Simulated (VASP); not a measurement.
These are PBE0 hybrid, VASP's PBE PAW potentials (set 64) (plane waves; VASP) values and carry that method's errors.

VASP ran on this input.

KPOINTS_OPT:
```
named points and PBE's band edges
8
Reciprocal
  0.000000   0.000000   0.000000 1 ! GAMMA
 -0.500000  -0.500000   0.000000 1 ! X
  0.000000   0.000000   0.500000 1 ! L
 -0.500000  -0.250000   0.250000 1 ! W
 -0.375000   0.000000   0.375000 1 ! K
 -0.375000  -0.375000   0.250000 1 ! U
  0.000000   0.000000   0.035710 1 ! near an edge
 -0.035710  -0.035710   0.000000 1 ! near an edge
```

### POSCAR
```
GaAs
1
    0.0000000000     2.8739525438     2.8739525438
    2.8739525438     0.0000000000     2.8739525438
    2.8739525438     2.8739525438     0.0000000000
Ga As
1 1
Direct
  0.0000000000   0.0000000000   0.0000000000
  0.2500000000   0.2500000000   0.2500000000
```

File KPOINTS:
```
Automatic mesh
0
Gamma
6 6 6
0 0 0
```

INCAR:
```
SYSTEM = GaAs
PREC = Accurate
ENCUT = 520
EDIFF = 1E-6
NELM = 60
ALGO = Normal
LREAL = .FALSE.
LASPH = .TRUE.
ISMEAR = 0
SIGMA = 0.05
GGA = PE
AEXX = 0.25
HFRCUT = -1
LHFCALC = .TRUE.
PRECFOCK = Fast
ISYM = 3
LMAXMIX = 4
LWAVE = .FALSE.
LCHARG = .FALSE.
ISIF = 2
```

POTCAR, in this order: Ga_d As (PBE.64 set). Program: vasp_std. Read from the step before: WAVECAR.

Task: Predict the energy per atom (σ→0), pressure, band gap (over the mesh, the named points and PBE's band edges).

Result: 
The energy per atom (σ→0) comes out as -5.350 eV/atom, the band gap (over the mesh, the named points and PBE's band edges) comes out as 1.58 eV and the pressure is -26.6 kbar.

File OSZICAR:
```
...
DAV:   5    -0.106991048232E+02    0.17947E-03   -0.19414E-04   456   0.125E-01    0.274E-01
DAV:   6    -0.106990599004E+02    0.44923E-04   -0.47293E-05   491   0.598E-02    0.154E-01
DAV:   7    -0.106990441901E+02    0.15710E-04   -0.81685E-06   475   0.282E-02    0.861E-02
DAV:   8    -0.106990382290E+02    0.59610E-05   -0.22240E-06   456   0.140E-02    0.471E-02
DAV:   9    -0.106990362890E+02    0.19401E-05   -0.85093E-07   264   0.703E-03    0.259E-02
DAV:  10    -0.106990357545E+02    0.53447E-06   -0.45009E-07   223   0.527E-03
   1 F= -.10699036E+02 E0= -.10699036E+02  d E =-.809280E-18
       N       E                     dE             ncg
```

The compound is GaAs in the zinc blende structure. It was relaxed first with PBE, which changed the volume by +5 %. The cell was then held fixed for PBE0, so the pressure isn't zero.
